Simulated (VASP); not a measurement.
Method: PBE GGA, VASP's PBE PAW potentials (set 64) (plane waves; VASP).

The input files of a VASP run:

### INCAR
```
SYSTEM  =  NbN
PREC  =  Accurate; ENCUT  =  520; LREAL  =  .FALSE.
LASPH  =  .TRUE.; ICHARG  =  11
EDIFF  =  1E-7; NELM  =  100; ALGO  =  Normal
LMAXMIX  =  4
ISMEAR  =  0; SIGMA  =  0.05
GGA  =  PE
LWAVE  =  .FALSE.; LCHARG  =  .FALSE.; LORBIT  =  11
```

### KPOINTS
```
k-points along high-symmetry lines
15
Line-mode
Reciprocal
  0.000000   0.000000   0.000000 ! GAMMA
  0.500000   0.000000   0.500000 ! X

  0.500000   0.000000   0.500000 ! X
  0.625000   0.250000   0.625000 ! U

  0.375000   0.375000   0.750000 ! K
  0.000000   0.000000   0.000000 ! GAMMA

  0.000000   0.000000   0.000000 ! GAMMA
  0.500000   0.500000   0.500000 ! L

  0.500000   0.500000   0.500000 ! L
  0.500000   0.250000   0.750000 ! W

  0.500000   0.250000   0.750000 ! W
  0.500000   0.000000   0.500000 ! X
```

POSCAR:
```
NbN
1.0
  0.0000000000   2.2092268224   2.2092268224
  2.2092268224   0.0000000000   2.2092268224
  2.2092268224   2.2092268224   0.0000000000
Nb N
1 1
direct
  0.0000000000   0.0000000000   0.0000000000
  0.5000000000   0.5000000000   0.5000000000
```

POTCAR, in this order: Nb_sv N (PBE.64 set). Program: vasp_std. Read from the step before: CHGCAR.

Output

OSZICAR:
```
       N       E                     dE             d eps       ncg     rms          rms(c)
DAV:   1     0.171151526985E+03    0.17115E+03   -0.10574E+04  2340   0.146E+03
DAV:   2    -0.929587932946E+01   -0.18045E+03   -0.17435E+03  2695   0.500E+02
DAV:   3    -0.183357043935E+02   -0.90398E+01   -0.85471E+01  3388   0.930E+01
DAV:   4    -0.188544827977E+02   -0.51878E+00   -0.51740E+00  3328   0.215E+01
DAV:   5    -0.188741058725E+02   -0.19623E-01   -0.19611E-01  3611   0.339E+00
DAV:   6    -0.188748102313E+02   -0.70436E-03   -0.70435E-03  3336   0.468E-01
DAV:   7    -0.188748248576E+02   -0.14626E-04   -0.14626E-04  3441   0.485E-02
DAV:   8    -0.188748259655E+02   -0.11079E-05   -0.11086E-05  2534   0.743E-03
DAV:   9    -0.188748259797E+02   -0.14166E-07   -0.14289E-07  2306   0.152E-03
   1 F= -.18874826E+02 E0= -.18874418E+02  d E =-.815379E-03
```

File OUTCAR:
```
 val. band max:       12.9567508677   @ k =   0.2143   0.2143   0.2143

 cond. band min:      12.9939816093   @ k =   0.1339   0.1339   0.2679



 k-point     1 :       0.0000    0.0000    0.0000
  band No.  band energies     occupation
      1     -42.6984      2.00000
      2     -18.3665      2.00000
      3     -18.3665      2.00000
      4     -18.3665      2.00000
      5      -3.7888      2.00000
      6      10.4356      2.00000
      7      10.4356      2.00000
      8      10.4356      2.00000
      9      11.7590      2.00000
     10      11.7590      2.00000
     11      11.7590      2.00000
     12      13.5818      0.00000
     13      13.5818      0.00000

 k-point     2 :       0.0357    0.0000    0.0357
  band No.  band energies     occupation
      1     -42.6963      2.00000
      2     -18.3795      2.00000
      3     -18.3706      2.00000
      4     -18.3706      2.00000
      5      -3.7529      2.00000
      6      10.1006      2.00000
      7      10.3269      2.00000
      8      10.3269      2.00000
      9      11.7035      2.00000
     10      11.9261      2.00000
     11      11.9261      2.00000
     12      13.5998      0.00000
     13      13.8976      0.00000

 k-point     3 :       0.0714    0.0000    0.0714
  band No.  band energies     occupation
      1     -42.6902      2.00000
      2     -18.4171      2.00000
      3     -18.3826      2.00000
      4     -18.3826      2.00000
      5      -3.6489      2.00000
      6       9.3751      2.00000
      7      10.1027      2.00000
      8      10.1027      2.00000
      9      11.5448      2.00000
     10      12.3232      2.00000
     11      12.3232      2.00000
     12      13.6533      0.00000
     13      14.5355      0.00000

 k-point     4 :       0.1071    0.0000    0.1071
  band No.  band energies     occupation
      1     -42.6803      2.00000
      2     -18.4762      2.00000
      3     -18.4018      2.00000
      4     -18.4018      2.00000
...
```

The density is held fixed in this step, so its total energy and stress have no physical meaning.

The compound is NbN in the rock salt structure, the cubic δ form, which competes with hexagonal ones. It was relaxed first.
